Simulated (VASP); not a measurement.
Shape and ions are relaxed at each volume.

```
CELL_PARAMETERS angstrom
      4.48290     0.00000     0.00000
      0.00000     4.48290     0.00000
      0.00000     0.00000     3.16620
ATOMIC_POSITIONS crystal
  Ir 0.00000 0.00000 0.00000
  Ir 0.50000 0.50000 0.50000
  O  0.30881 0.30881 0.00000
  O  0.80881 0.19119 0.50000
  O  0.19119 0.80881 0.50000
  O  0.69119 0.69119 0.00000
```

The numbers are results of SCAN meta-GGA, VASP's PBE PAW potentials (set 64) (plane waves; VASP), not measurements. Settings: 520 eV cut-off, 7×7×10 Γ-centred mesh, first-order Methfessel-Paxton smearing of 0.10 eV, potentials Ir O.

**Question.** Give the energy at these volumes per atom, relative to the lowest: 9.96, 10.28, 10.59, 10.91, 11.23 Å³.

**Answer.** 40.7, 10.0, 0.0, 7.7, 30.3 meV/atom. A third-order Birch-Murnaghan fit gives B0 = 294 GPa and B0′ = 4.5.

The compound is IrO2 in the rutile structure. It was relaxed first.
